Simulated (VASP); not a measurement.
OSZICAR of a VASP run on Lu (hcp):

File OSZICAR:
```
       N       E                     dE             d eps       ncg     rms          rms(c)
DAV:   1     0.393772424141E+02    0.39377E+02   -0.78957E+03 11755   0.135E+03
DAV:   2    -0.672047418110E+01   -0.46098E+02   -0.44807E+02 10788   0.670E+02
DAV:   3    -0.876711134150E+01   -0.20466E+01   -0.19476E+01 10951   0.605E+01
DAV:   4    -0.887209812913E+01   -0.10499E+00   -0.10158E+00 11576   0.925E+00
DAV:   5    -0.887617845299E+01   -0.40803E-02   -0.40142E-02 10674   0.185E+00    0.260E+01
DAV:   6    -0.887185692836E+01    0.43215E-02   -0.30855E-02 10637   0.414E+00    0.155E+01
DAV:   7    -0.888265445719E+01   -0.10798E-01   -0.56927E-02 10109   0.546E+00    0.387E-01
DAV:   8    -0.888254402348E+01    0.11043E-03   -0.38010E-03 10503   0.837E-01    0.110E-01
DAV:   9    -0.888254963380E+01   -0.56103E-05   -0.18660E-04 10811   0.221E-01    0.275E-02
DAV:  10    -0.888254536274E+01    0.42711E-05   -0.19339E-05 10995   0.697E-02    0.296E-02
DAV:  11    -0.888254571832E+01   -0.35558E-06   -0.53722E-07  5877   0.150E-02
   1 F= -.88825457E+01 E0= -.88833327E+01  d E =0.236084E-02
```

Question: Which electronic solver shows in the log?

Answer: It is blocked Davidson (ALGO = Normal, or the opening steps of other solvers). The INCAR had ALGO = Normal.

Question: Can the final energy be trusted as converged?

Answer: Self-consistency was reached. It stopped with EDIFF = 1E-6, NELM = 100 (PBE GGA, plane waves, VASP's PBE PAW potentials (set 64)).

The compound is Lu in the hcp structure. The cell was not relaxed at this level, atoms are displaced from their ideal sites.
